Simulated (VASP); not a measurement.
# SrCl3O (Pm-3m) in VASP: a series of runs

One crystal, SrCl3O, is run at these levels: PBE; tasks: single point.

Program: VASP 6.6.1. These are calculated values, not measurements. Logs are shortened: lines on timing, memory, paths and dates and some standing lists are left out, and cuts for length are marked.

## Step 1: The cell of the first run

The structure is cubic, space group Pm-3m (No. 221). Conventional cell: a = 4.699 Å, b = 4.699 Å, c = 4.699 Å, α = 90.00°, β = 90.00°, γ = 90.00°. Sr (site symmetry m-3m) has 12 Cl at 3.32 Å as nearest neighbours. Cl (site symmetry 4/mmm) is surrounded by 2 O at 2.35 Å. O (site symmetry m-3m) has 6 Cl at 2.35 Å as nearest neighbours.

The cell was built by a generator and needn't be a form met in nature.

## Step 2: Single point, PBE, collinear spin, typed start (species swapped into the NaNbO3 type (Pm-3m, No. 221))

The input, INCAR:

```
SYSTEM = SrCl3O
PREC = Accurate
ENCUT = 520
EDIFF = 1E-6
ISMEAR = 0
SIGMA = 0.1
LREAL = .FALSE.
LASPH = .TRUE.
NELM = 150
ALGO = Normal
ISIF = 2
LWAVE = .FALSE.
LCHARG = .TRUE.
ISPIN = 2
MAGMOM = 0 0.17 0.17 0.17 1.05
LORBIT = 11
GGA = PE
LELF = .TRUE.
LVHAR = .TRUE.
NBANDS = 30
```

The input, KPOINTS:

```
regular mesh
0
G
  8 8 8
  0 0 0
```

The input, POSCAR:

```
SrCl3O
1.0
    4.6993726593      0.0000000000      0.0000000000
    0.0000000000      4.6993726593      0.0000000000
    0.0000000000      0.0000000000      4.6993726593
Sr Cl O
1 3 1
Direct
    0.0000000000      0.0000000000      0.0000000000
    0.5000000000      0.5000000000      0.0000000000
    0.0000000000      0.5000000000      0.5000000000
    0.5000000000      0.0000000000      0.5000000000
    0.5000000000      0.5000000000      0.5000000000
```

Potentials or basis: VASP PAW PBE potentials, release 64 (Sr_sv, Cl, O).

Command:

```
$ cat potpaw_PBE.64/Sr_sv/POTCAR potpaw_PBE.64/Cl/POTCAR potpaw_PBE.64/O/POTCAR > POTCAR
$ mpirun -np 1 vasp_std > vasp.out
```

OUTCAR:

```text
SYSTEM = SrCl3O
   PREC = Accurate
   ENCUT = 520
   EDIFF = 1E-6
   ISMEAR = 0
   LREAL = .FALSE.
   LASPH = .TRUE.
   NELM = 150
   ISIF = 2
   ISPIN = 2
   LORBIT = 11
   GGA = PE

 ion  position               nearest neighbor table
   1  0.000  0.000  0.000-   2 3.32   3 3.32   4 3.32   3 3.32   4 3.32   2 3.32   3 3.32   3 3.32
                             2 3.32   4 3.32   4 3.32   2 3.32
   2  0.500  0.500  0.000-   1 3.32   1 3.32   1 3.32   1 3.32
   3  0.000  0.500  0.500-   1 3.32   1 3.32   1 3.32   1 3.32
   4  0.500  0.000  0.500-   1 3.32   1 3.32   1 3.32   1 3.32
   5  0.500  0.500  0.500-

  LATTYP: Found a simple cubic cell.
 ALAT       =     4.6993726593

  Lattice vectors:

 A1 = (   4.6993726593,   0.0000000000,   0.0000000000)
 A2 = (   0.0000000000,   4.6993726593,   0.0000000000)
 A3 = (   0.0000000000,   0.0000000000,   4.6993726593)

Analysis of symmetry for initial positions (statically):
=====================================================================
 Subroutine PRICEL returns:
 Original cell was already a primitive cell.

 Routine SETGRP: Setting up the symmetry group for a
 simple cubic supercell.

 Subroutine GETGRP returns: Found 48 space group operations
 (whereof 48 operations were pure point group operations)
 out of a pool of 48 trial point group operations.

The static configuration has the point symmetry O_h .

Analysis of symmetry for dynamics (positions and initial velocities):
=====================================================================
 Subroutine PRICEL returns:
 Original cell was already a primitive cell.

 Routine SETGRP: Setting up the symmetry group for a
 simple cubic supercell.

 Subroutine GETGRP returns: Found 48 space group operations
 (whereof 48 operations were pure point group operations)
 out of a pool of 48 trial point group operations.

The dynamic configuration has the point symmetry O_h .

Analysis of structural, dynamic, and magnetic symmetry:
=====================================================================
 Subroutine PRICEL returns:
 Original cell was already a primitive cell.

 Routine SETGRP: Setting up the symmetry group for a
 simple cubic supercell.

 Subroutine GETGRP returns: Found 48 space group operations
 (whereof 48 operations were pure point group operations)
 out of a pool of 48 trial point group operations.

The overall configuration has the point symmetry O_h .

 Subroutine INISYM returns: Found 48 space group operations
 (whereof 48 operations are pure point group operations),
 and found     1 'primitive' translations

----------------------------------------------------------------------------------------

                                     Primitive cell

  volume of cell :     103.7814

  direct lattice vectors                    reciprocal lattice vectors
     4.699372659  0.000000000  0.000000000     0.212794361  0.000000000  0.000000000
     0.000000000  4.699372659  0.000000000     0.000000000  0.212794361  0.000000000
     0.000000000  0.000000000  4.699372659     0.000000000  0.000000000  0.212794361

  length of vectors
     4.699372659  4.699372659  4.699372659     0.212794361  0.212794361  0.212794361

  position of ions in fractional coordinates (direct lattice)
     0.000000000  0.000000000  0.000000000
     0.500000000  0.500000000  0.000000000
     0.000000000  0.500000000  0.500000000
     0.500000000  0.000000000  0.500000000
     0.500000000  0.500000000  0.500000000

  ion indices of the primitive-cell ions
   primitive index   ion index
                 1           1
                 2           2
                 3           3
                 4           4
                 5           5

----------------------------------------------------------------------------------------

 KPOINTS: regular mesh

Automatic generation of k-mesh.
 Grid dimensions read from file:
 generate k-points for:    8    8    8

 Generating k-lattice:

  Cartesian coordinates                     Fractional coordinates (reciprocal lattice)
     0.026599295  0.000000000  0.000000000     0.125000000  0.000000000  0.000000000
     0.000000000  0.026599295  0.000000000     0.000000000  0.125000000  0.000000000
     0.000000000  0.000000000  0.026599295     0.000000000  0.000000000  0.125000000

  Length of vectors
     0.026599295  0.026599295  0.026599295

  Shift w.r.t. Gamma in fractional coordinates (k-lattice)
     0.000000000  0.000000000  0.000000000

 Subroutine IBZKPT returns following result:
 ===========================================

 Found     35 irreducible k-points:

 Following reciprocal coordinates:
            Coordinates               Weight
  0.000000  0.000000  0.000000      1.000000
  0.125000  0.000000  0.000000      6.000000
  0.250000  0.000000  0.000000      6.000000
  0.375000  0.000000  0.000000      6.000000
  0.500000  0.000000  0.000000      3.000000
  0.125000  0.125000  0.000000     12.000000
[... 16 lines left out ...]
  0.375000  0.375000  0.125000     24.000000
  0.500000  0.375000  0.125000     24.000000
 [... further k-points ...]
   k-points           NKPTS =     35   k-points in BZ     NKDIM =     35   number of bands    NBANDS=     30
   number of dos      NEDOS =    301   number of ions     NIONS =      5
   total plane-waves  NPLWV =  46656
   dimension x,y,z NGX =    36 NGY =   36 NGZ =   36
   dimension x,y,z NGXF=    72 NGYF=   72 NGZF=   72
   ions per type =               1   3   1
   NGX,Y,Z   is equivalent  to a cutoff of  12.74, 12.74, 12.74 a.u.
   NGXF,Y,Z  is equivalent  to a cutoff of  25.47, 25.47, 25.47 a.u.
 SYSTEM =  SrCl3O
   PREC   = accura    normal or accurate (medium, high low for compatibility)
   ISTART =      0    job   : 0-new  1-cont  2-samecut
   ICHARG =      2    charge: 1-file 2-atom 10-const
   ISPIN  =      2    spin polarized calculation?
   LNONCOLLINEAR =      F non collinear calculations
   LSORBIT =      F    spin-orbit coupling
   LASPH  =      T    aspherical Exc in radial PAW
   ENCUT  =  520.0 eV  38.22 Ry    6.18 a.u.   8.74  8.74  8.74*2*pi/ulx,y,z
   NELM   =    150;   NELMIN=  2; NELMDL= -5     # of ELM steps
   EDIFF  = 0.1E-05   stopping-criterion for ELM
   LREAL  =      F    real-space projection
[... 7 lines left out ...]
   TEBEG  =    0.0;   TEEND  =   0.0 temperature during run
   PSTRESS=    0.0 pullay stress
   NELECT =      37.0000    total number of electrons
   NUPDOWN=      -1.0000    fix difference up-down
   EMIN   =  10.00;   EMAX   =-10.00  energy-range for DOS
   EFERMI =   0.00;   METHOD = LEGACY
   ISMEAR =     0;   SIGMA  =   0.10  broadening in eV -4-tet -1-fermi 0-gaus
   EFERMI_NEDOS =   21; number of points for ismear=-14 and -15
   IALGO  =     38    algorithm
   IMIX   =      4    mixing-type and parameters
     AMIX     =   0.40;   BMIX     =  1.00
     AMIX_MAG =   1.60;   BMIX_MAG =  1.00
  volume/ion in A,a.u.               =      20.76       140.07
  Fermi-wavevector in a.u.,A,eV,Ry     =   1.160831  2.193652 18.334228  1.347528
  Thomas-Fermi vector in A             =   2.297409
   LORBIT       =     11    0 simple, 1 ext, 2 COOP (PROOUT), +10 PAW based schemes
   GGA     = PE    functional components
   LHFCALC =     F    Hartree Fock is set to
   AEXX    =    0.0000 exact exchange contribution
   IVDW    =     0    specifies the selected vdW correction
   LEPSILON=     F    determine dielectric tensor
   LRPA    =     F    only Hartree local field effects (RPA)
 spin polarized calculation
 Gauss-broadening in eV      SIGMA  =   0.10
  energy-cutoff  :      520.00
  volume of cell :      103.78
 maximum number of plane-waves:      2829
 NGX is ok and might be reduce to    36
   NGX = 17   NGY = 17   NGZ = 17

 number of electron      36.9999992 magnetization       0.7274634

 Free energy of the ion-electron system (eV)
  ---------------------------------------------------
  ext. energy  EPLUGINS =         0.00000000
  ---------------------------------------------------
  free energy    TOTEN  =       -16.36237230 eV

  energy without entropy =      -16.35975159  energy(sigma->0) =      -16.36106194

 E-fermi :   3.5327     XC(G=0):  -9.3752

 val. band max:        3.4257838446   @ k =   0.5000   0.2500   0.2500
 cond. band min:       3.5369835138   @ k =   0.2500   0.2500   0.2500
 fundamental gap:      0.1111996692
 Fermi energy:         3.5326885129

 spin component 1

 k-point     1 :       0.0000    0.0000    0.0000
  band No.  band energies     occupation
      1     -32.4822      1.00000
      2     -15.2289      1.00000
      3     -14.3996      1.00000
      4     -14.3996      1.00000
      5     -14.3996      1.00000
      6     -11.3013      1.00000
[... 22 lines left out ...]
     29      12.7616      0.00000
     30      14.4345      0.00000

 k-point     2 :       0.1250    0.0000    0.0000
  band No.  band energies     occupation
      1     -32.4820      1.00000
      2     -15.2114      1.00000
      3     -14.4020      1.00000
      4     -14.3986      1.00000
      5     -14.3986      1.00000
      6     -11.3624      1.00000
[... 22 lines left out ...]
     29      12.8880      0.00000
     30      13.6997      0.00000

 k-point     3 :       0.2500    0.0000    0.0000
  band No.  band energies     occupation
      1     -32.4815      1.00000
      2     -15.1697      1.00000
      3     -14.4028      1.00000
      4     -14.3964      1.00000
      5     -14.3964      1.00000
      6     -11.5490      1.00000
[... 682 lines left out ...]
     29      11.9112      0.00000
     30      13.1132      0.00000

 k-point    24 :       0.5000    0.3750    0.1250
  band No.  band energies     occupation
      1     -32.4796      1.00000
      2     -14.8532      1.00000
      3     -14.4592      1.00000
      4     -14.4471      1.00000
      5     -14.3953      1.00000
      6     -11.7361      1.00000
[... 22 lines left out ...]
     29      11.9168      0.00000
     30      12.9335      0.00000

 [... further k-points ...]

 spin component 2

 k-point     1 :       0.0000    0.0000    0.0000
  band No.  band energies     occupation
      1     -32.4826      1.00000
      2     -14.6804      1.00000
      3     -14.4001      1.00000
      4     -14.4001      1.00000
      5     -14.4001      1.00000
      6     -11.1950      1.00000
[... 22 lines left out ...]
     29      12.8213      0.00000
     30      14.4405      0.00000

 k-point     2 :       0.1250    0.0000    0.0000
  band No.  band energies     occupation
      1     -32.4824      1.00000
      2     -14.6834      1.00000
      3     -14.3991      1.00000
      4     -14.3991      1.00000
      5     -14.3753      1.00000
      6     -11.2496      1.00000
[... 22 lines left out ...]
     29      12.9467      0.00000
     30      13.7060      0.00000

 k-point     3 :       0.2500    0.0000    0.0000
  band No.  band energies     occupation
      1     -32.4819      1.00000
      2     -14.6967      1.00000
      3     -14.3969      1.00000
      4     -14.3969      1.00000
      5     -14.3030      1.00000
      6     -11.4243      1.00000
[... 682 lines left out ...]
     29      11.9228      0.00000
     30      13.1587      0.00000

 k-point    24 :       0.5000    0.3750    0.1250
  band No.  band energies     occupation
      1     -32.4800      1.00000
      2     -14.5056      1.00000
      3     -14.4584      1.00000
      4     -14.3959      1.00000
      5     -14.1438      1.00000
      6     -11.6267      1.00000
[... 22 lines left out ...]
     29      11.9272      0.00000
     30      12.9826      0.00000

 [... further k-points ...]

------------------------ aborting loop because EDIFF is reached ----------------------------------------

  FORCE on cell =-STRESS in cart. coord.  units (eV):
  Direction    XX          YY          ZZ          XY          YZ          ZX
  --------------------------------------------------------------------------------------
  -------------------------------------------------------------------------------------
  Total       -0.0381550     -0.0381550     -0.0381550     -0.0000000      0.0000000      0.0000000
  in kB       -0.5890363     -0.5890363     -0.5890363     -0.0000000      0.0000000      0.0000000
  external PRESSURE =      -0.5890363 kB  Pullay stress =       0.0000000 kB

 VOLUME and BASIS-vectors are now :
 -----------------------------------------------------------------------------
  energy-cutoff  :      520.00
  volume of cell :      103.78
      direct lattice vectors                 reciprocal lattice vectors
     4.699372659  0.000000000  0.000000000     0.212794361  0.000000000  0.000000000
     0.000000000  4.699372659  0.000000000     0.000000000  0.212794361  0.000000000
     0.000000000  0.000000000  4.699372659     0.000000000  0.000000000  0.212794361

 POSITION                                       TOTAL-FORCE (eV/Angst)
 -----------------------------------------------------------------------------------
      0.00000      0.00000      0.00000         0.000000      0.000000      0.000000
      2.34969      2.34969      0.00000         0.000000      0.000000      0.000000
      0.00000      2.34969      2.34969         0.000000      0.000000      0.000000
      2.34969      0.00000      2.34969         0.000000      0.000000      0.000000
      2.34969      2.34969      2.34969         0.000000      0.000000      0.000000
 -----------------------------------------------------------------------------------
    total drift:                                0.000000      0.000000      0.000000

  FREE ENERGIE OF THE ION-ELECTRON SYSTEM (eV)
  ---------------------------------------------------
  free  energy   TOTEN  =       -16.3623722954 eV

  energy  without entropy=      -16.3597515857  energy(sigma->0) =      -16.36106194

 total charge

# of ion       s       p       d       tot
------------------------------------------
    1        1.986   5.753   0.103   7.842
    2        1.620   3.424   0.000   5.044
    3        1.620   3.424   0.000   5.044
    4        1.620   3.424   0.000   5.044
    5        1.649   3.036   0.000   4.684
--------------------------------------------------
tot          8.494  19.060   0.103  27.657

 magnetization (x)

# of ion       s       p       d       tot
------------------------------------------
    1       -0.000  -0.000  -0.000  -0.000
    2        0.004   0.076   0.000   0.080
    3        0.004   0.076   0.000   0.080
    4        0.004   0.076   0.000   0.080
    5        0.008   0.388   0.000   0.396
--------------------------------------------------
tot          0.018   0.617  -0.000   0.635
```

It took 1.9 min on 1 thread of Intel Xeon Platinum 8488C (Sapphire Rapids), shared host; peak memory 0.35 GiB.

What came out:

| Item | Value |
| --- | --- |
| Free energy | -16.3624 eV |
| Pressure | -0.1 GPa |
| Band gap on the k mesh | none (metal or under the smearing width) |
| Net moment | 0.73 μB per cell |
| Site moments | Sr -0.00; Cl +0.08; O +0.40 μB |
| Valence electrons inside the program's atomic spheres | Sr 7.84; Cl 5.04; O 4.68 |

## Step 3: Single point, PBE, collinear spin, typed start (species swapped into the NaNbO3 type (Pm-3m, No. 221))

The input, INCAR:

```
PREC = Accurate ; ENCUT = 520
EDIFF = 1E-7 ; ISMEAR = 0
SIGMA = 0.1 ; LREAL = F
LASPH = T ; NELM = 150
ALGO = Fast ; ISIF = 2
LWAVE = F ; LCHARG = T
ISPIN = 2 ; MAGMOM = 0 0 0 0 0.49
LORBIT = 11 ; GGA = PE
LELF = T ; LVHAR = T
NBANDS = 30
```

The input, KPOINTS:

```
Automatic mesh
0
Gamma
  8 8 8
```

POSCAR is that of step 2.

Potentials or basis: VASP PAW PBE potentials, release 64 (Sr_sv, Cl, O).

Command:

```
$ cat potpaw_PBE.64/Sr_sv/POTCAR potpaw_PBE.64/Cl/POTCAR potpaw_PBE.64/O/POTCAR > POTCAR
$ mpirun -np 1 vasp_std > vasp.out
```

Wall time 2.2 min (1 thread of Intel Xeon Platinum 8488C (Sapphire Rapids), shared host); peak memory 0.35 GiB.

The run converged. Its results:

| Item | Value |
| --- | --- |
| Free energy | -16.3624 eV |
| Pressure | -0.1 GPa |
| Band gap on the k mesh | none (metal or under the smearing width) |
| Net moment | 0.73 μB per cell |
| Site moments | Sr -0.00; Cl +0.08; O +0.40 μB |
| Valence electrons inside the program's atomic spheres | Sr 7.84; Cl 5.04; O 4.68 |

Levels at points of the mesh, in eV from the Fermi level:
Spin up:
| k point | band 16 | band 17 | band 18 | band 19 | band 20 | band 21 | band 22 | band 23 |
| --- | --- | --- | --- | --- | --- | --- | --- | --- |
| (0.00, 0.00, 0.00) | -2.82 | -2.82 | 0.91 | 0.91 | 0.91 | 2.45 | 2.61 | 2.61 |
| (0.50, 0.00, 0.00) | -3.06 | -2.62 | -2.37 | 0.91 | 0.91 | 4.03 | 4.09 | 4.26 |
| (0.50, 0.50, 0.00) | -2.41 | -2.41 | -2.11 | -2.07 | 0.91 | 4.36 | 4.52 | 5.56 |
| (0.50, 0.50, 0.50) | -2.09 | -2.09 | -2.00 | -2.00 | -2.00 | 3.42 | 3.99 | 3.99 |
Spin down:
| k point | band 15 | band 16 | band 17 | band 18 | band 19 | band 20 | band 21 | band 22 |
| --- | --- | --- | --- | --- | --- | --- | --- | --- |
| (0.00, 0.00, 0.00) | -2.67 | -2.67 | -2.67 | 1.48 | 1.48 | 1.48 | 2.47 | 2.61 |
| (0.50, 0.00, 0.00) | -2.95 | -2.95 | -2.41 | -1.75 | 1.48 | 1.48 | 4.05 | 4.09 |
| (0.50, 0.50, 0.00) | -2.86 | -2.03 | -1.91 | -1.82 | -1.82 | 1.49 | 4.36 | 4.54 |
| (0.50, 0.50, 0.50) | -2.11 | -1.95 | -1.95 | -1.95 | -1.89 | -1.89 | 3.43 | 4.01 |
